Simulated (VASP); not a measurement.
Output of a VASP run:

### OSZICAR
```
       N       E                     dE             d eps       ncg     rms          rms(c)
DAV:   1     0.146348567207E+03    0.14635E+03   -0.11127E+04   448   0.161E+03
DAV:   2    -0.759101227102E+01   -0.15394E+03   -0.15103E+03   472   0.394E+02
DAV:   3    -0.206964253721E+02   -0.13105E+02   -0.13064E+02   600   0.109E+02
DAV:   4    -0.209257463186E+02   -0.22932E+00   -0.22920E+00   538   0.157E+01
DAV:   5    -0.209304968195E+02   -0.47505E-02   -0.47504E-02   570   0.228E+00    0.386E+00
DAV:   6    -0.182094499182E+02    0.27210E+01   -0.21092E+00   490   0.142E+01    0.410E+00
DAV:   7    -0.179030935248E+02    0.30636E+00   -0.33044E-01   448   0.817E+00    0.208E+00
DAV:   8    -0.189046597718E+02   -0.10016E+01   -0.80770E-01   448   0.665E+00    0.109E+00
DAV:   9    -0.181815113404E+02    0.72315E+00   -0.41192E-01   448   0.624E+00    0.613E-01
DAV:  10    -0.180991922863E+02    0.82319E-01   -0.16177E-01   448   0.535E+00    0.243E-01
DAV:  11    -0.181874600864E+02   -0.88268E-01   -0.41918E-02   448   0.279E+00    0.215E-01
DAV:  12    -0.182216018465E+02   -0.34142E-01   -0.31340E-02   448   0.239E+00    0.120E-01
DAV:  13    -0.182320004721E+02   -0.10399E-01   -0.22624E-02   460   0.175E+00    0.180E-01
DAV:  14    -0.182264446689E+02    0.55558E-02   -0.94334E-04   448   0.308E-01    0.198E-01
DAV:  15    -0.182277241923E+02   -0.12795E-02   -0.11166E-04   496   0.121E-01    0.217E-01
DAV:  16    -0.182385649839E+02   -0.10841E-01   -0.66468E-03   448   0.103E+00    0.390E-02
DAV:  17    -0.182388251169E+02   -0.26013E-03   -0.10877E-04   526   0.105E-01    0.222E-02
DAV:  18    -0.182390969764E+02   -0.27186E-03   -0.20058E-04   448   0.164E-01    0.952E-03
DAV:  19    -0.182390837182E+02    0.13258E-04   -0.59855E-06   576   0.327E-02    0.177E-02
DAV:  20    -0.182391068773E+02   -0.23159E-04   -0.15991E-05   448   0.759E-02    0.171E-02
DAV:  21    -0.182391230962E+02   -0.16219E-04   -0.10244E-05   448   0.368E-02    0.888E-03
DAV:  22    -0.182391319832E+02   -0.88871E-05   -0.17793E-06   448   0.178E-02    0.664E-03
DAV:  23    -0.182391348280E+02   -0.28448E-05   -0.29343E-07   508   0.773E-03    0.469E-03
DAV:  24    -0.182391375365E+02   -0.27084E-05   -0.27149E-07   478   0.418E-03    0.258E-03
DAV:  25    -0.182391405854E+02   -0.30489E-05   -0.34230E-07   448   0.732E-03    0.292E-04
DAV:  26    -0.182391410870E+02   -0.50156E-06   -0.34919E-08   344   0.237E-03    0.398E-04
DAV:  27    -0.182391408687E+02    0.21826E-06   -0.51154E-09   260   0.773E-04    0.353E-04
DAV:  28    -0.182391407448E+02    0.12389E-06   -0.11983E-09   260   0.552E-04    0.196E-04
DAV:  29    -0.182391407245E+02    0.20342E-07   -0.34622E-10   254   0.259E-04
   1 F= -.18239141E+02 E0= -.18239141E+02  d E =-.995556E-11
```

OUTCAR:
```
------------------------ aborting loop because EDIFF is reached ----------------------------------------
  FORCE on cell =-STRESS in cart. coord.  units (eV):
  Direction    XX          YY          ZZ          XY          YZ          ZX
  --------------------------------------------------------------------------------------
  Total        0.7816074      0.7816074      0.7816074     -0.0000000      0.0000000      0.0000000
  in kB       19.5217613     19.5217613     19.5217613     -0.0000000      0.0000000      0.0000000
  external PRESSURE =      19.5217613 kB  Pullay stress =       0.0000000 kB
  volume of cell :       64.15
      direct lattice vectors                 reciprocal lattice vectors
     0.000000000  3.177240403  3.177240403    -0.157369269  0.157369269  0.157369269
     3.177240403  0.000000000  3.177240403     0.157369269 -0.157369269  0.157369269
     3.177240403  3.177240403  0.000000000     0.157369269  0.157369269 -0.157369269
 POSITION                                       TOTAL-FORCE (eV/Angst)
 -----------------------------------------------------------------------------------
      1.58862      1.58862      1.58862        -0.000000     -0.000000     -0.000000
      4.76586      4.76586      4.76586         0.000000     -0.000000      0.000000
      0.00000      0.00000      0.00000         0.000000      0.000000     -0.000000
 -----------------------------------------------------------------------------------
    total drift:                                0.000000      0.000000      0.000000
  FREE ENERGIE OF THE ION-ELECTRON SYSTEM (eV)
  ---------------------------------------------------
  free  energy   TOTEN  =       -18.2391407245 eV

  energy  without entropy=      -18.2391407245  energy(sigma->0) =      -18.23914072
```
(Selected blocks of OUTCAR.)

POSCAR:
```
Na2S
1
    0.0000000000     3.1772404035     3.1772404035
    3.1772404035     0.0000000000     3.1772404035
    3.1772404035     3.1772404035     0.0000000000
Na S
2 1
Direct
  0.2500000000   0.2500000000   0.2500000000
  0.7500000000   0.7500000000   0.7500000000
  0.0000000000   0.0000000000   0.0000000000
```

Task: Write an INCAR and KPOINTS that could have produced this output.

Result: One answer among several that fit: the input of the run itself, r2SCAN+rVV10, plane waves, VASP's PBE PAW potentials (set 64).

**INCAR**
```
METAGGA = R2SCAN
CPARAM = 0.0093
SYSTEM = Na2S
LMIXTAU = .TRUE.
ALGO = Normal
LUSE_VDW = .TRUE.
LCHARG = .FALSE.
PREC = Accurate
LASPH = .TRUE.
SIGMA = 0.05
ISIF = 2
EDIFF = 1E-7
BPARAM = 11.95
NELM = 100   # most electronic steps
ISMEAR = 0   # Gaussian
LREAL = .FALSE.   # projection in real space or not
LWAVE = .FALSE.
ENCUT = 520   # plane-wave cut-off (eV)
```

File KPOINTS:
```
Automatic mesh
0
Gamma
6 6 6
0 0 0
```

POTCAR, in this order: Na_pv S (PBE.64 set). Program: vasp_std.

The compound is Na2S in the antifluorite structure. This cell is one point of a volume scan, at 0.94 of the reference volume.
